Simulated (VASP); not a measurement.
Method: PBEsol GGA, VASP's PBE PAW potentials (set 64) (plane waves; VASP). For the alloy's cell: Numerical set-up: 520 eV cut-off, 10×10×10 Γ-centred mesh, tetrahedra with Blöchl corrections, potentials V_sv N Hf_pv.

```
end member       E (eV/atom)  V (Å³/atom)  gap (eV)
---------------  -----------  -----------  --------
HfN (rock salt)     -11.4965        11.32      0.00
VN (rock salt)      -10.2810         8.46      0.00
```

An ordered, hypothetical cell with a fraction 0.75 of the second end member, in which symmetry holds every atom on its ideal rock-salt site and only the lattice constant can change, relaxes to

```
HfV3N4
1.0
    4.21058     0.00000     0.00000
    0.00000     4.21058     0.00000
    0.00000     0.00000     4.21058
V N Hf
3 4 1
Direct
  0.00000   0.00000   0.00000
  0.50000   0.50000   0.00000
  0.50000   0.00000   0.50000
  0.50000   0.50000   0.50000
  0.00000   0.00000   0.50000
  0.00000   0.50000   0.00000
  0.50000   0.00000   0.00000
  0.00000   0.50000   0.50000
```

Unless said otherwise, spin-orbit coupling is left out, though it shifts the bands of the heavy elements here.

**Question.** Estimate the mixing energy, the deviation from a linear volume and the gap.

**Answer.** Its energy is -10.5020 eV/atom, so the mixing energy is 83 meV/atom. The volume of 9.33 Å³/atom lies +1.7 % from the linear mean. The cell is without a gap at this level.
